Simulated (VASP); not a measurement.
A 63-atom supercell of ZnS (zinc blende) holds S vacancy in charge state +0. It is relaxed twice, with the total moment held at 0 and at 2 μB. All values below come from PBE GGA, VASP's PBE PAW potentials (set 64) (plane waves; VASP 6.6.1). Numerical set-up: PREC = Normal, LREAL = Auto, ISYM = 0, EDIFF = 1E-5, 400 eV cut-off, 1×1×1 Γ-centred mesh, Gaussian smearing of 0.050 eV, potentials Zn S.

The supercell is sampled at Γ alone, which is coarse: total energies, pressure and levels can be off, energies of defects by several tenths of an eV.

Which spin state lies lower, and by how much?

The state with 0 μB lies lower, by 1.45 eV.

The cell is a supercell with a defect, built from ZnS (zinc blende).
